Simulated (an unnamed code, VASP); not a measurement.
Two plane-wave programs on TaSeS

INCAR

```
PREC     = Accurate       # precision mode
ENCUT    = 520            # plane-wave cutoff, eV
EDIFF    = 1E-6           # SCF threshold, eV
ISMEAR   = 0              # smearing method
SIGMA    = 0.1            # smearing width, eV
LREAL    = F              # projectors in reciprocal space
LASPH    = T              # aspherical terms in the spheres
NELM     = 100            # most SCF steps
ALGO     = Fast           # electronic algorithm
ISIF     = 2              # what is computed and relaxed
LWAVE    = F              # write WAVECAR
LCHARG   = F              # write CHGCAR
LDIPOL   = T            
IDIPOL   = 3            
DIPOL    = 0.5 0.5 0.391
GGA      = PE             # functional
IVDW     = 12             # dispersion correction
NBANDS   = 32             # bands
```

Contents of KPOINTS:

```
Automatic mesh
0
Gamma
  12 12 1
```

Contents of POSCAR:

```
TaSeS
1.0
    3.4014425588      0.0000000000      0.0000000000
   -1.7007212794      2.9457356654      0.0000000000
    0.0000000000      0.0000000000     23.9034007118
Ta S Se
2 2 2
Direct
    0.0000000000      0.0000000000      0.2595881644
   -0.1666666667      0.6666666667      0.5282403296
    0.3333333333      0.6666666667      0.3222010311
    0.1666666667      1.3333333333      0.5908531963
    0.6666666667      0.3333333333      0.1882577318
    0.5000000000      1.0000000000      0.4569098969
```

Input for the unnamed code:

```yaml
crystal:
  lattice:
    - [3.4014425588, 0.0, 0.0]
    - [-1.7007212794, 2.9457356654, 0.0]
    - [0.0, 0.0, 23.9034007118]
  atoms:
    - { symbol: Ta, position: [0.0, 0.0, 0.2595881644] }
    - { symbol: S, position: [0.3333333333, 0.6666666667, 0.3222010311] }
    - { symbol: Se, position: [0.6666666667, 0.3333333333, 0.1882577318] }
    - { symbol: Ta, position: [-0.1666666667, 0.6666666667, 0.5282403296] }
    - { symbol: S, position: [0.1666666667, 1.3333333333, 0.5908531963] }
    - { symbol: Se, position: [0.5, 1.0, 0.4569098969] }
basis:
  ecutwfc: 420
kpoints:
  mp_grid: { grid: [12, 12, 1] }
hamiltonian:
  xc: pbe
  dispersion: d3bj
scf:
  occupations: { method: gaussian, width: 0.1 }
output:
  forces: true
  eigenvalues: true
efield:
  axis: 3
  dipole_correction: true
  ramp_width: 0.04
```

Alike in both runs: task single point; functional PBE; dispersion D3(BJ); k mesh 12 × 12 × 1; occupations gaussian, width 0.1 eV; no spin polarisation.

```csv
,VASP,unnamed code
version,VASP 6.6.1,unnamed code
potentials or method,"VASP PAW PBE potentials, release 64 (Ta_pv, S, Se)","scalar-relativistic, plane waves, PAW"
plane-wave cutoff (eV),520,420
valence electrons in the cell,46,70
```

|  | VASP | unnamed code | unnamed code less VASP |
| --- | --- | --- | --- |
| gap on the k mesh at the Fermi level (eV) | none | none | - |
| rms of the force components (eV/Å) | 0.041 | 0.046 | +0.0046 |
| work function, face that differs most (eV) | 4.88 | 5.04 | +0.161 |

A gap of «none» marks a metal or a gap that the smearing closes. With one functional, cell and mesh, what is left measures potentials, basis and numerics. The two sets of potentials don't hold the same shells in valence.

Spin-orbit coupling is left out, which matters for the levels of Ta.

Run times:

- unnamed code: 29 s of wall time on 1 thread of an Arm Neoverse V1, started by `dft run input.yaml --threads 1 --pin off --max-ram 3072MiB --backend cpu --events-out ev --progress --plain --runs-dir out`.

Each time is that of a single run on a shared host, so it is rough. A run may also have computed things that aren't shown. The unnamed code was a development build. These times show the scale of the cost.
